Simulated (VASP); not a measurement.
A convergence study with VASP on FePt (L1_0): a few settings are varied, all else stays as given below, so the limit is that of these other settings. The cell's lengths are 1 % over those of the tabulated start and one atom is moved, so it is off equilibrium.

```yaml
crystal:
  lattice:
    - [2.74720, 0.00000, 0.00000]
    - [0.00000, 2.74720, 0.00000]
    - [0.00000, 0.00000, 3.74710]
  atoms:
    - { symbol: Fe, position: [0.00000, 0.00000, 0.00000], spin: 3.0 }
    - { symbol: Pt, position: [0.52206, 0.50000, 0.50000] }
```

Level of theory: PBE GGA, VASP's PBE PAW potentials (set 64) (plane waves; VASP). The last row used: ADDGRID = .TRUE., 500 eV cut-off, 15×15×11 Γ-centred mesh, first-order Methfessel-Paxton smearing of 0.10 eV, potentials Fe Pt.

```csv
setting,E (eV/atom),pressure (GPa),largest force (eV/Å),moment (μB),plane waves
"ADDGRID = unset, ENCUT = 200, PREC = Low",-7.0951,-61.50,0.169,3.288,194
"ADDGRID = unset, ENCUT = 200, PREC = Normal",-7.0948,-61.42,0.169,3.288,194
"ADDGRID = .TRUE., ENCUT = 200, PREC = Normal",-7.0947,-61.45,0.169,3.288,194
"ADDGRID = unset, ENCUT = 200, PREC = Accurate",-7.0916,-61.54,0.169,3.288,194
"ADDGRID = .TRUE., ENCUT = 200, PREC = Accurate",-7.0916,-61.54,0.169,3.288,194
"ADDGRID = unset, ENCUT = 300, PREC = Low",-7.4056,-2.49,0.229,3.305,348
"ADDGRID = unset, ENCUT = 300, PREC = Normal",-7.4049,-2.45,0.229,3.305,348
"ADDGRID = .TRUE., ENCUT = 300, PREC = Normal",-7.4049,-2.46,0.229,3.305,348
"ADDGRID = unset, ENCUT = 300, PREC = Accurate",-7.4048,-2.47,0.229,3.305,348
"ADDGRID = .TRUE., ENCUT = 300, PREC = Accurate",-7.4048,-2.48,0.229,3.305,348
"ADDGRID = unset, ENCUT = 400, PREC = Low",-7.3990,-2.24,0.231,3.304,532
"ADDGRID = unset, ENCUT = 400, PREC = Normal",-7.3983,-2.21,0.231,3.304,532
"ADDGRID = .TRUE., ENCUT = 400, PREC = Normal",-7.3983,-2.21,0.231,3.304,532
"ADDGRID = unset, ENCUT = 400, PREC = Accurate",-7.3983,-2.21,0.231,3.304,532
"ADDGRID = .TRUE., ENCUT = 400, PREC = Accurate",-7.3983,-2.21,0.231,3.304,532
"ADDGRID = unset, ENCUT = 500, PREC = Low",-7.3991,-2.04,0.231,3.304,732
"ADDGRID = unset, ENCUT = 500, PREC = Normal",-7.3983,-2.01,0.231,3.304,732
"ADDGRID = .TRUE., ENCUT = 500, PREC = Normal",-7.3984,-2.01,0.231,3.304,732
"ADDGRID = unset, ENCUT = 500, PREC = Accurate",-7.3984,-2.01,0.231,3.304,732
"ADDGRID = .TRUE., ENCUT = 500, PREC = Accurate",-7.3984,-2.01,0.231,3.304,732
```

Left out are rungs that failed or repeat a setting and relaxations that didn't move; long series are thinned to 24 rows.

The compound is FePt in the L1_0 structure. The cell was not relaxed at this level, it is distorted from the ideal structure. The spin order is the one that the start imposed; others were not tried in this run.
